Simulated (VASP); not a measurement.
Input:

```
Mg2Si
1.0
    0.00000     3.09613     3.24035
    3.13111     0.00000     3.24035
    3.13111     3.09613     0.00000
Mg Si
2 1
Direct
  0.25000   0.25000   0.25000
  0.75000   0.75000   0.75000
  0.98797   0.01203   0.01203
```

Calculation: PBE GGA, VASP's PBE PAW potentials (set 64) (plane waves; VASP). Numerical set-up: 400 eV cut-off, 6×6×6 Γ-centred mesh, Gaussian smearing of 0.050 eV, potentials Mg Si.

Problem. Give the stress tensor in GPa (positive for a compressed cell).

Solution. 
```
 2.16   0.00   0.00
 0.00   3.24   0.00
 0.00   0.00  -1.08
```
The pressure is its mean diagonal, 1.44 GPa.

The compound is Mg2Si in the antifluorite structure. The cell was not relaxed at this level, atoms are displaced from their ideal sites.
